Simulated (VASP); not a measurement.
Input for VASP

File KPOINTS:
```
Automatic mesh
0
Gamma
10 10 6
0 0 0
```

INCAR:
```
SYSTEM = Zr
PREC = Accurate
ENCUT = 400
EDIFF = 1E-6
NELM = 100
ALGO = Normal
LREAL = .FALSE.
LASPH = .TRUE.
ISMEAR = 1
SIGMA = 0.1
GGA = PE
LMAXMIX = 4
LWAVE = .FALSE.
LCHARG = .FALSE.
ISIF = 2
IBRION = 2
NSW = 0
EDIFFG = -0.01
```

### POSCAR
```
Zr
1
    1.6150000000    -2.7972620000     0.0000000000
    1.6150000000     2.7972620000     0.0000000000
    0.0000000000     0.0000000000     5.1500000000
Zr
2
Direct
  0.3615473919   0.7127560136   0.2500000000
  0.6666670000   0.3333330000   0.7500000000
```

POTCAR, in this order: Zr_sv (PBE.64 set). Program: vasp_std.

Q: Does this input run properly? What does VASP do?

A: There is a fault: NSW = 0, so the ions never move. The run ends without an error. Against the sound run, the energy per atom (σ→0) increases by 0.005 eV/atom; the pressure falls by 0.08 GPa; the largest force rises by 0.139 eV/Å.

File standard output:
```
 POSCAR found type information on POSCAR Zr
 POSCAR found :  1 types and       2 ions
 Reading from existing POTCAR
 Reading from existing POTCAR
 LDA part: xc-table for (Slater+PW92), standard interpolation
 POSCAR, INCAR and KPOINTS ok, starting setup
 WAVECAR not read
 entering main loop
       N       E                     dE             d eps       ncg     rms          rms(c)
DAV:   1     0.180800879415E+03    0.18080E+03   -0.12066E+04  6688   0.123E+03
DAV:   2    -0.509868741927E+01   -0.18590E+03   -0.18443E+03  8432   0.371E+02
DAV:   3    -0.175405621697E+02   -0.12442E+02   -0.12370E+02 12776   0.685E+01
DAV:   4    -0.177316139741E+02   -0.19105E+00   -0.19103E+00  7192   0.982E+00
DAV:   5    -0.177363278168E+02   -0.47138E-02   -0.47138E-02 10528   0.107E+00    0.144E+01
DAV:   6    -0.171404501511E+02    0.59588E+00   -0.95735E-01  6904   0.861E+00    0.566E+00
DAV:   7    -0.170251175346E+02    0.11533E+00   -0.62423E-01  9624   0.604E+00    0.112E+00
DAV:   8    -0.170307225693E+02   -0.56050E-02   -0.38462E-02  8704   0.165E+00    0.291E-01
DAV:   9    -0.170309494435E+02   -0.22687E-03   -0.18430E-03  8048   0.448E-01    0.386E-02
DAV:  10    -0.170309054412E+02    0.44002E-04   -0.45503E-05 10024   0.445E-02    0.230E-02
DAV:  11    -0.170309046823E+02    0.75884E-06   -0.10586E-05  7432   0.403E-02    0.432E-03
DAV:  12    -0.170309046708E+02    0.11503E-07   -0.28348E-07  5000   0.442E-03
   1 F= -.17030905E+02 E0= -.17030901E+02  d E =-.116276E-04
```

### OUTCAR
```
------------------------ aborting loop because EDIFF is reached ----------------------------------------
  FORCE on cell =-STRESS in cart. coord.  units (eV):
  Direction    XX          YY          ZZ          XY          YZ          ZX
  --------------------------------------------------------------------------------------
  Total        0.0812581     -0.0566337      0.0415338      0.1666279      0.0000000      0.0000000
  in kB        2.7979129     -1.9500346      1.4301107      5.7374046      0.0000000      0.0000000
  external PRESSURE =       0.7593297 kB  Pullay stress =       0.0000000 kB
  volume of cell :       46.53
      direct lattice vectors                 reciprocal lattice vectors
     1.615000000 -2.797262000  0.000000000     0.309597523 -0.178746217  0.000000000
     1.615000000  2.797262000  0.000000000     0.309597523  0.178746217  0.000000000
     0.000000000  0.000000000  5.150000000     0.000000000  0.000000000  0.194174757
 POSITION                                       TOTAL-FORCE (eV/Angst)
 -----------------------------------------------------------------------------------
      1.73500      0.98242      1.28750        -0.131194     -0.060098      0.000000
      1.61500     -0.93242      3.86250         0.131194      0.060098     -0.000000
 -----------------------------------------------------------------------------------
    total drift:                               -0.000001      0.000001      0.000000
  FREE ENERGIE OF THE ION-ELECTRON SYSTEM (eV)
  ---------------------------------------------------
  free  energy   TOTEN  =       -17.0309046708 eV

  energy  without entropy=      -17.0308930433  energy(sigma->0) =      -17.03090079
```
(Selected blocks of OUTCAR.)

To mend it, set NSW = 40.

The mended run (PBE GGA, plane waves, VASP's PBE PAW potentials (set 64)) converges, and its OSZICAR ends with
```
   5 F= -.17040486E+02 E0= -.17040737E+02  d E =-.958146E-02
```

The compound is Zr in the hcp structure. The cell was not relaxed at this level, atoms are displaced from their ideal sites.
